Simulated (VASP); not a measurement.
Method: r2SCAN+rVV10, VASP's PBE PAW potentials (set 64) (plane waves; VASP).

VASP ran on this input.

### POSCAR
```
PbI2 monolayer
1.0
  4.5480368380   0.0000000000   0.0000000000
 -2.2740184190   3.9387155992   0.0000000000
  0.0000000000   0.0000000000  19.8452715580
I Pb
2 1
Cart
  2.2740206930   1.3129038868   8.0269679778
 -0.0000022740   2.6258117124  11.8183035802
  0.0000000000   0.0000000000   9.9226357790
```

INCAR:
```
ALGO = Normal
BPARAM = 11.95
CPARAM = 0.0093
EDIFF = 1E-6
EDIFFG = -0.02
ENCUT = 400
IBRION = 2
ISIF = 4
ISMEAR = 0
LASPH = .TRUE.
LCHARG = .FALSE.
LMAXMIX = 4
LMIXTAU = .TRUE.
LREAL = .FALSE.
LUSE_VDW = .TRUE.
LWAVE = .FALSE.
METAGGA = R2SCAN
NELM = 100
NSW = 60
PREC = Accurate
SIGMA = 0.05
SYSTEM = PbI2 monolayer
```

### KPOINTS
```
kpoints
0
Gamma
  5 5 1
```

POTCAR, in this order: I Pb_d (PBE.64 set). Program: vasp_std.

The cell holds a wide vacuum, so values per volume refer to the whole cell.

Q: Predict the energy per atom (σ→0).

A: 
The energy per atom (σ→0) comes out as -35.535 eV/atom.

File OSZICAR:
```
...
DAV:   8    -0.106603920458E+03   -0.11036E-04   -0.35998E-06   146   0.152E-02    0.212E-03
DAV:   9    -0.106603882494E+03    0.37964E-04   -0.20205E-05   180   0.440E-02    0.823E-04
DAV:  10    -0.106603928240E+03   -0.45746E-04   -0.21048E-05   180   0.481E-02    0.733E-04
DAV:  11    -0.106603933802E+03   -0.55625E-05   -0.11544E-06   148   0.110E-02    0.418E-04
DAV:  12    -0.106603932679E+03    0.11232E-05   -0.78745E-07   144   0.802E-03    0.229E-04
DAV:  13    -0.106603935689E+03   -0.30103E-05   -0.59176E-07   140   0.830E-03    0.149E-04
DAV:  14    -0.106603935974E+03   -0.28517E-06   -0.30815E-07   140   0.622E-03
   2 F= -.10660394E+03 E0= -.10660394E+03  d E =-.337604E-03
```

The cell is a sheet with vacuum, built from a generated structure.
